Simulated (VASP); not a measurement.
OSZICAR of a VASP run on Cu:

File OSZICAR:
```
       N       E                     dE             d eps       ncg     rms           ort
SDA:   1    -0.187055691216E+00   -0.18706E+00    0.00000E+00    10   0.957E-08   0.000E+00
CGA:   2    -0.187055694492E+00   -0.32765E-08   -0.36134E-08    10   0.120E-08  -0.104E-08
   1 F= -.18705569E+00 E0= -.18705569E+00  d E =-.205625E-13  mag=     1.0000
```

Which electronic solver shows in the log?

It is steepest descent (the opening step of the all-band solvers) and then all-band conjugate gradients (ALGO = All or Conjugate). The INCAR had ALGO = All.

How was spin treated?

Collinear spin (ISPIN = 2): the summary line carries one mag value, 1.00 μB in the cell.

Can the final energy be trusted as converged?

Self-consistency was reached. It stopped with EDIFF = 1E-6, NELM = 200 (LDA (Ceperley-Alder, Perdew-Zunger), plane waves, VASP's LDA PAW potentials (set 64)). The run started from saved orbitals (WAVECAR), so two steps were enough.

The cell is a free atom in a box. The total moment is imposed (NUPDOWN = 1) and fits copper's ground state: a filled 3d shell and one unpaired 4s electron.
